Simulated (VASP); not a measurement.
# PrAg (Pm-3m) in VASP: settings compared

One crystal, PrAg, is run at these levels: PBE+U, RPBE+U; tasks: single point.

Program: VASP 6.6.1. These are calculated values, not measurements. Logs are shortened: lines on timing, memory, paths and dates and some standing lists are left out, and cuts for length are marked.

### 1 Starting point

It takes space group Pm-3m (No. 221, cubic). Conventional cell: a = 3.780 Å, b = 3.780 Å, c = 3.780 Å, α = 90.00°, β = 90.00°, γ = 90.00°. Pr (site symmetry m-3m) has 8 Ag at 3.27 Å as nearest neighbours. Ag (site symmetry m-3m) is surrounded by 8 Pr at 3.27 Å.

The cell comes from a database or a generator and needn't be the stable form of this composition.

### 2 Single point, PBE+U, collinear spin, typed start

The input, INCAR:

```
SYSTEM = PrAg
PREC = Accurate
ENCUT = 520
EDIFF = 1E-7
ISMEAR = 0
SIGMA = 0.05
LREAL = .False.
LASPH = .True.
NELM = 150
ALGO = Normal
ISIF = 2
LWAVE = .False.
LCHARG = .False.
ISPIN = 2
MAGMOM = 2 0
LORBIT = 11
LMAXMIX = 6
LDAU = .True.
LDAUTYPE = 2
LDAUL = 3 -1
LDAUU = 6 0
LDAUJ = 0 0
LDAUPRINT = 1
GGA = PE
NBANDS = 23
```

The input, KPOINTS:

```
Automatic mesh
0
Gamma
  8 8 8
  0 0 0
```

The input, POSCAR:

```
PrAg
1.0
    3.7800011198      0.0000000000      0.0000000000
    0.0000000000      3.7800011198      0.0000000000
    0.0000000000      0.0000000000      3.7800011198
Pr Ag
1 1
Direct
    0.0000000000      0.0000000000      0.0000000000
    0.5000000000      0.5000000000      0.5000000000
```

Potentials or basis: VASP PAW PBE potentials, release 64 (Pr, Ag).

On the command line:

```
cat potpaw_PBE.64/Pr/POTCAR potpaw_PBE.64/Ag/POTCAR > POTCAR
mpirun -np 1 vasp_std > vasp.out
```

OUTCAR:

```text
SYSTEM = PrAg
   PREC = Accurate
   ENCUT = 520
   EDIFF = 1E-7
   ISMEAR = 0
   LREAL = .False.
   LASPH = .True.
   NELM = 150
   ISIF = 2
   ISPIN = 2
   LORBIT = 11
   GGA = PE

 ion  position               nearest neighbor table
   1  0.000  0.000  0.000-   2 3.27   2 3.27   2 3.27   2 3.27   2 3.27   2 3.27   2 3.27   2 3.27

   2  0.500  0.500  0.500-   1 3.27   1 3.27   1 3.27   1 3.27   1 3.27   1 3.27   1 3.27   1 3.27

  LATTYP: Found a simple cubic cell.
 ALAT       =     3.7800011198

  Lattice vectors:

 A1 = (   3.7800011198,   0.0000000000,   0.0000000000)
 A2 = (   0.0000000000,   3.7800011198,   0.0000000000)
 A3 = (   0.0000000000,   0.0000000000,   3.7800011198)

Analysis of symmetry for initial positions (statically):
=====================================================================
 Subroutine PRICEL returns:
 Original cell was already a primitive cell.

 Routine SETGRP: Setting up the symmetry group for a
 simple cubic supercell.

 Subroutine GETGRP returns: Found 48 space group operations
 (whereof 48 operations were pure point group operations)
 out of a pool of 48 trial point group operations.

The static configuration has the point symmetry O_h .

Analysis of symmetry for dynamics (positions and initial velocities):
=====================================================================
 Subroutine PRICEL returns:
 Original cell was already a primitive cell.

 Routine SETGRP: Setting up the symmetry group for a
 simple cubic supercell.

 Subroutine GETGRP returns: Found 48 space group operations
 (whereof 48 operations were pure point group operations)
 out of a pool of 48 trial point group operations.

The dynamic configuration has the point symmetry O_h .

Analysis of structural, dynamic, and magnetic symmetry:
=====================================================================
 Subroutine PRICEL returns:
 Original cell was already a primitive cell.

 Routine SETGRP: Setting up the symmetry group for a
 simple cubic supercell.

 Subroutine GETGRP returns: Found 48 space group operations
 (whereof 48 operations were pure point group operations)
 out of a pool of 48 trial point group operations.

The overall configuration has the point symmetry O_h .

 Subroutine INISYM returns: Found 48 space group operations
 (whereof 48 operations are pure point group operations),
 and found     1 'primitive' translations

----------------------------------------------------------------------------------------

                                     Primitive cell

  volume of cell :      54.0102

  direct lattice vectors                    reciprocal lattice vectors
     3.780001120  0.000000000  0.000000000     0.264550186  0.000000000  0.000000000
     0.000000000  3.780001120  0.000000000     0.000000000  0.264550186  0.000000000
     0.000000000  0.000000000  3.780001120     0.000000000  0.000000000  0.264550186

  length of vectors
     3.780001120  3.780001120  3.780001120     0.264550186  0.264550186  0.264550186

  position of ions in fractional coordinates (direct lattice)
     0.000000000  0.000000000  0.000000000
     0.500000000  0.500000000  0.500000000

  ion indices of the primitive-cell ions
   primitive index   ion index
                 1           1
                 2           2

----------------------------------------------------------------------------------------

 KPOINTS: Automatic mesh

Automatic generation of k-mesh.
 Grid dimensions read from file:
 generate k-points for:    8    8    8

 Generating k-lattice:
[... 63 lines left out ...]
   LREAL  =      F    real-space projection
   EDIFFG = 0.1E-05   stopping-criterion for IOM
   NSW    =      0    number of steps for IOM
   IBRION =     -1    ionic relax: 0-MD 1-quasi-New 2-CG
   NFREE  =      0    steps in history (QN), initial steepest desc. (CG)
   ISIF   =      2    stress and relaxation
   ISYM   =      2    0-nonsym 1-usesym 2-fastsym
   POTIM  = 0.5000    time-step for ionic-motion
   TEBEG  =    0.0;   TEEND  =   0.0 temperature during run
   PSTRESS=    0.0 pullay stress
   NELECT =      24.0000    total number of electrons
   NUPDOWN=      -1.0000    fix difference up-down
   EMIN   =  10.00;   EMAX   =-10.00  energy-range for DOS
   EFERMI =   0.00;   METHOD = LEGACY
   ISMEAR =     0;   SIGMA  =   0.05  broadening in eV -4-tet -1-fermi 0-gaus
   EFERMI_NEDOS =   21; number of points for ismear=-14 and -15
   IALGO  =     38    algorithm
   IMIX   =      4    mixing-type and parameters
     AMIX     =   0.40;   BMIX     =  1.00
     AMIX_MAG =   1.60;   BMIX_MAG =  1.00
  volume/ion in A,a.u.               =      27.01       182.24
  Fermi-wavevector in a.u.,A,eV,Ry     =   1.249261  2.360762 21.233987  1.560654
  Thomas-Fermi vector in A             =   2.383310
   LORBIT       =     11    0 simple, 1 ext, 2 COOP (PROOUT), +10 PAW based schemes
 LDA+U is selected, type is set to LDAUTYPE =  2
   angular momentum for each species LDAUL =     3   -1
   U (eV)           for each species LDAUU =   6.0  0.0
   J (eV)           for each species LDAUJ =   0.0  0.0
   GGA     = PE    functional components
   LHFCALC =     F    Hartree Fock is set to
   AEXX    =    0.0000 exact exchange contribution
   IVDW    =     0    specifies the selected vdW correction
   LEPSILON=     F    determine dielectric tensor
   LRPA    =     F    only Hartree local field effects (RPA)
 spin polarized calculation
 Gauss-broadening in eV      SIGMA  =   0.05
  energy-cutoff  :      520.00
  volume of cell :       54.01
 maximum number of plane-waves:      1472
   NGX = 15   NGY = 15   NGZ = 15

 number of electron      23.9999989 magnetization       0.0011491

atom =   1  type =  1  l = 3

 onsite density matrix

spin component  1

  0.1243  0.0000 -0.1574 -0.0000 -0.0000  0.0000  0.0000
  0.0000  0.0030 -0.0000  0.0000 -0.0000 -0.0000  0.0000
 -0.1574 -0.0000  0.2056 -0.0000 -0.0000 -0.0000  0.0000
 -0.0000  0.0000 -0.0000  0.0023 -0.0000  0.0000 -0.0000
 -0.0000 -0.0000 -0.0000 -0.0000  0.2056  0.0000  0.1574
  0.0000 -0.0000 -0.0000  0.0000  0.0000  0.3275  0.0000
  0.0000  0.0000  0.0000 -0.0000  0.1574  0.0000  0.1243

spin component  2

  0.1243  0.0000 -0.1574 -0.0000 -0.0000  0.0000 -0.0000
  0.0000  0.0030 -0.0000  0.0000 -0.0000 -0.0000  0.0000
 -0.1574 -0.0000  0.2056 -0.0000 -0.0000 -0.0000  0.0000
 -0.0000  0.0000 -0.0000  0.0023 -0.0000  0.0000 -0.0000
 -0.0000 -0.0000 -0.0000 -0.0000  0.2056  0.0000  0.1574
  0.0000 -0.0000 -0.0000  0.0000  0.0000  0.3275  0.0000
 -0.0000  0.0000  0.0000 -0.0000  0.1574  0.0000  0.1243

 occupancies and eigenvectors

  o =  0.0023  v = -0.0001  0.0000 -0.0001 -1.0000 -0.0051 -0.0000  0.0066  0.0000  0.0000  0.0000  0.0000  0.0000  0.0000  0.0000      0.0000  0.0000  0.0000  0.0000  0.0000  0.0000  0.0000  0.0000  0.0000  0.0000  0.0000  0.0000  0.0000  0.0000
  o =  0.0023  v = -0.0004 -0.0000 -0.0003  0.0083 -0.6124 -0.0000  0.7905  0.0000  0.0000  0.0000  0.0000  0.0000  0.0000  0.0000      0.0000  0.0000  0.0000  0.0000  0.0000  0.0000  0.0000  0.0000  0.0000  0.0000  0.0000  0.0000  0.0000  0.0000
  o =  0.0023  v =  0.7906 -0.0000  0.6124 -0.0001 -0.0003  0.0000  0.0004  0.0000  0.0000  0.0000  0.0000  0.0000  0.0000  0.0000      0.0000  0.0000  0.0000  0.0000  0.0000  0.0000  0.0000  0.0000  0.0000  0.0000  0.0000  0.0000  0.0000  0.0000
  o =  0.0023  v =  0.0000  0.0000  0.0000  0.0000  0.0000  0.0000  0.0000 -0.0016  0.0000 -0.0012  0.0239 -0.6122  0.0000  0.7903      0.0000  0.0000  0.0000  0.0000  0.0000  0.0000  0.0000  0.0000  0.0000  0.0000  0.0000  0.0000  0.0000  0.0000
  o =  0.0023  v =  0.0000  0.0000  0.0000  0.0000  0.0000  0.0000  0.0000  0.7906 -0.0000  0.6124  0.0001 -0.0012  0.0000  0.0016      0.0000  0.0000  0.0000  0.0000  0.0000  0.0000  0.0000  0.0000  0.0000  0.0000  0.0000  0.0000  0.0000  0.0000
  o =  0.0023  v =  0.0000  0.0000  0.0000  0.0000  0.0000  0.0000  0.0000 -0.0001  0.0000 -0.0001  0.9997  0.0147  0.0000 -0.0189      0.0000  0.0000  0.0000  0.0000  0.0000  0.0000  0.0000  0.0000  0.0000  0.0000  0.0000  0.0000  0.0000  0.0000
  o =  0.0030  v =  0.0000  0.0000  0.0000  0.0000  0.0000  0.0000  0.0000 -0.0000 -1.0000 -0.0000  0.0000 -0.0000  0.0000  0.0000      0.0000  0.0000  0.0000  0.0000  0.0000  0.0000  0.0000  0.0000  0.0000  0.0000  0.0000  0.0000  0.0000  0.0000
  o =  0.0030  v = -0.0000 -1.0000 -0.0000 -0.0000  0.0000 -0.0000 -0.0000  0.0000  0.0000  0.0000  0.0000  0.0000  0.0000  0.0000      0.0000  0.0000  0.0000  0.0000  0.0000  0.0000  0.0000  0.0000  0.0000  0.0000  0.0000  0.0000  0.0000  0.0000
  o =  0.3275  v =  0.0000  0.0000  0.0000  0.0000  0.0000  0.0000  0.0000  0.0000  0.0000 -0.0000  0.0000  0.7905  0.0137  0.6123      0.0000  0.0000  0.0000  0.0000  0.0000  0.0000  0.0000  0.0000  0.0000  0.0000  0.0000  0.0000  0.0000  0.0000
  o =  0.3275  v =  0.0000  0.0000  0.0000  0.0000  0.0000  0.0000  0.0000  0.6124 -0.0000 -0.7906 -0.0000  0.0000  0.0000 -0.0000      0.0000  0.0000  0.0000  0.0000  0.0000  0.0000  0.0000  0.0000  0.0000  0.0000  0.0000  0.0000  0.0000  0.0000
  o =  0.3275  v =  0.0000  0.0000  0.0000  0.0000  0.0000  0.0000  0.0000  0.0000 -0.0000 -0.0000  0.0000  0.0108 -0.9999  0.0084      0.0000  0.0000  0.0000  0.0000  0.0000  0.0000  0.0000  0.0000  0.0000  0.0000  0.0000  0.0000  0.0000  0.0000
  o =  0.3275  v =  0.0000  0.0000 -0.0000 -0.0000  0.0355 -0.9990  0.0275  0.0000  0.0000  0.0000  0.0000  0.0000  0.0000  0.0000      0.0000  0.0000  0.0000  0.0000  0.0000  0.0000  0.0000  0.0000  0.0000  0.0000  0.0000  0.0000  0.0000  0.0000
  o =  0.3275  v =  0.6124 -0.0000 -0.7906 -0.0000  0.0000  0.0000 -0.0000  0.0000  0.0000  0.0000  0.0000  0.0000  0.0000  0.0000      0.0000  0.0000  0.0000  0.0000  0.0000  0.0000  0.0000  0.0000  0.0000  0.0000  0.0000  0.0000  0.0000  0.0000
  o =  0.3275  v =  0.0000 -0.0000  0.0000  0.0000 -0.7898 -0.0449 -0.6118  0.0000  0.0000  0.0000  0.0000  0.0000  0.0000  0.0000      0.0000  0.0000  0.0000  0.0000  0.0000  0.0000  0.0000  0.0000  0.0000  0.0000  0.0000  0.0000  0.0000  0.0000

 number of electron      23.9999989 magnetization      -0.0000921

 Free energy of the ion-electron system (eV)
  ---------------------------------------------------
  ext. energy  EPLUGINS =         0.00000000
  ---------------------------------------------------
  free energy    TOTEN  =        -3.60717417 eV

  energy without entropy =       -3.59054680  energy(sigma->0) =       -3.59886049

 E-fermi :   6.7332     XC(G=0): -10.5107

 val. band max:        6.7293758341   @ k =   0.1250   0.1250   0.0000
 cond. band min:       6.7494282181   @ k =   0.2500   0.0000   0.0000
 fundamental gap:      0.0200523839
 Fermi energy:         6.7331717260

 spin component 1

 k-point     1 :       0.0000    0.0000    0.0000
  band No.  band energies     occupation
      1     -30.0314      1.00000
      2     -11.7524      1.00000
      3     -11.7524      1.00000
      4     -11.7524      1.00000
      5       1.3055      1.00000
      6       1.5763      1.00000
[... 1241 lines left out ...]
     22      10.4091      0.00000
     23      12.3240      0.00000

 [... further k-points ...]

------------------------ aborting loop because EDIFF is reached ----------------------------------------

  FORCE on cell =-STRESS in cart. coord.  units (eV):
  Direction    XX          YY          ZZ          XY          YZ          ZX
  --------------------------------------------------------------------------------------
  -------------------------------------------------------------------------------------
  Total       -0.7922243     -0.7922243     -0.7922243      0.0000000     -0.0000000      0.0000000
  in kB      -23.5008159    -23.5008159    -23.5008159      0.0000000     -0.0000000      0.0000000
  external PRESSURE =     -23.5008159 kB  Pullay stress =       0.0000000 kB

 VOLUME and BASIS-vectors are now :
 -----------------------------------------------------------------------------
  energy-cutoff  :      520.00
  volume of cell :       54.01
      direct lattice vectors                 reciprocal lattice vectors
     3.780001120  0.000000000  0.000000000     0.264550186  0.000000000  0.000000000
     0.000000000  3.780001120  0.000000000     0.000000000  0.264550186  0.000000000
     0.000000000  0.000000000  3.780001120     0.000000000  0.000000000  0.264550186

 POSITION                                       TOTAL-FORCE (eV/Angst)
 -----------------------------------------------------------------------------------
      0.00000      0.00000      0.00000         0.000000      0.000000      0.000000
      1.89000      1.89000      1.89000         0.000000      0.000000      0.000000
 -----------------------------------------------------------------------------------
    total drift:                                0.000000      0.000000      0.000000

  FREE ENERGIE OF THE ION-ELECTRON SYSTEM (eV)
  ---------------------------------------------------
  free  energy   TOTEN  =        -3.6071741712 eV

  energy  without entropy=       -3.5905468017  energy(sigma->0) =       -3.59886049

 total charge

# of ion       s       p       d       f       tot
--------------------------------------------------
    1        1.971   5.316   0.531   1.982   9.801
    2        0.550   0.261   9.072   0.000   9.884
--------------------------------------------------
tot          2.521   5.577   9.604   1.982  19.685

 magnetization (x)

# of ion       s       p       d       f       tot
--------------------------------------------------
    1       -0.000  -0.000  -0.000  -0.000  -0.000
    2        0.000  -0.000   0.000   0.000   0.000
--------------------------------------------------
tot         -0.000  -0.000  -0.000  -0.000  -0.000
```

It took 1.7 min on 1 thread of AMD EPYC 9R45 (Zen 5), shared host; peak memory 0.2 GiB.

What came out:

* Free energy: -3.6072 eV
* Pressure: -2.4 GPa
* Band gap on the k mesh: none (metal or under the smearing width)
* Net moment: 0.00 μB per cell
* Valence electrons inside the program's atomic spheres: Pr 9.80; Ag 9.88

Eigenvalues of the final occupation matrices:
| site | spin | trace | eigenvalues |
| --- | --- | --- | --- |
| site 1 f | 1 | 0.99 | 0.00 0.00 0.00 0.00 0.33 0.33 0.33 |
| site 1 f | 2 | 0.99 | 0.00 0.00 0.00 0.00 0.33 0.33 0.33 |

Caveat: the magnetic or orbital state may not be the lowest; spin-orbit coupling is left out, which moves the levels of the heavy elements. The state reached can hang on the start; a lower one may exist.

### 3 Single point, RPBE+U, collinear spin, twin_end start

This run uses another cell than the first one, of 29.36 Å³/atom, 1.087 times its volume.

The input, INCAR:

```
PREC = Accurate ; ENCUT = 520
EDIFF = 1E-6 ; ISMEAR = 0
SIGMA = 0.05 ; LREAL = F
LASPH = T ; NELM = 150
ALGO = Fast ; ISIF = 2
LWAVE = F ; LCHARG = T
ISPIN = 2 ; MAGMOM = 2.5 0.06
LORBIT = 11 ; LMAXMIX = 6
LDAU = T ; LDAUTYPE = 2
LDAUL = 3 -1 ; LDAUU = 6 0
LDAUJ = 0 0 ; LDAUPRINT = 1
GGA = RP ; LELF = T
LVHAR = T ; NBANDS = 23
```

The input, KPOINTS:

```
Automatic mesh
0
Gamma
  8 8 8
```

The input, POSCAR:

```
PrAg
1.0
    3.8869163440      0.0000000000      0.0000000000
    0.0000000000      3.8869163440      0.0000000000
    0.0000000000      0.0000000000      3.8869163440
Pr Ag
1 1
Direct
    0.0000000000      0.0000000000      0.0000000000
    0.5000000000      0.5000000000      0.5000000000
```

Potentials or basis: VASP PAW PBE potentials, release 64 (Pr, Ag).

On the command line:

```
cat potpaw_PBE.64/Pr/POTCAR potpaw_PBE.64/Ag/POTCAR > POTCAR
mpirun -np 1 vasp_std > vasp.out
```

Wall time 7.9 min (1 thread of AMD EPYC 9R45 (Zen 5), shared host); peak memory 0.23 GiB.

It converged, with:

- Free energy: -4.7260 eV
- Pressure: -4.1 GPa
- Band gap on the k mesh: none (metal or under the smearing width)
- Net moment: -0.19 μB per cell
- Site moments: Pr -0.11; Ag -0.00 μB
- Valence electrons inside the program's atomic spheres: Pr 9.86; Ag 9.85

Levels at points of the mesh, in eV from the Fermi level:
Spin up:
```
           k point  band 9  band 10  band 11  band 12  band 13  band 14  band 15  band 16
(0.00, 0.00, 0.00)   -4.38    -4.38    -3.56     0.32     0.32     2.23     2.23     2.23
(0.50, 0.00, 0.00)   -4.43    -3.41    -2.24    -1.94     0.15     1.39     1.39     2.22
(0.50, 0.50, 0.00)   -4.06    -3.61    -2.32     0.78     0.99     0.99     2.23     2.23
(0.50, 0.50, 0.50)   -4.05    -3.71    -1.30    -1.30    -1.30     1.57     2.28     2.28
```
Spin down:
```tsv
k point	band 10	band 11	band 12	band 13	band 14	band 15
(0.00, 0.00, 0.00)	-4.38	-0.03	-0.03	-0.03	0.18	0.18
(0.50, 0.00, 0.00)	-2.31	-1.97	-0.04	0.00	0.05	0.05
(0.50, 0.50, 0.00)	-2.31	-0.17	-0.17	0.11	0.66	1.30
(0.50, 0.50, 0.50)	-1.31	-1.31	-1.31	0.09	0.09	0.09
```

Eigenvalues of the final occupation matrices:
```csv
site,spin,trace,eigenvalues
site 1 f,1,0.98,0.00 0.00 0.00 0.00 0.00 0.00 0.97
site 1 f,2,1.12,0.00 0.00 0.00 0.00 0.37 0.37 0.37
```

Caveat: the magnetic or orbital state may not be the lowest; the PAW data sets were made with another functional, which shifts forces and pressure a little; spin-orbit coupling is left out, which moves the levels of the heavy elements. The state reached can hang on the start; a lower one may exist.
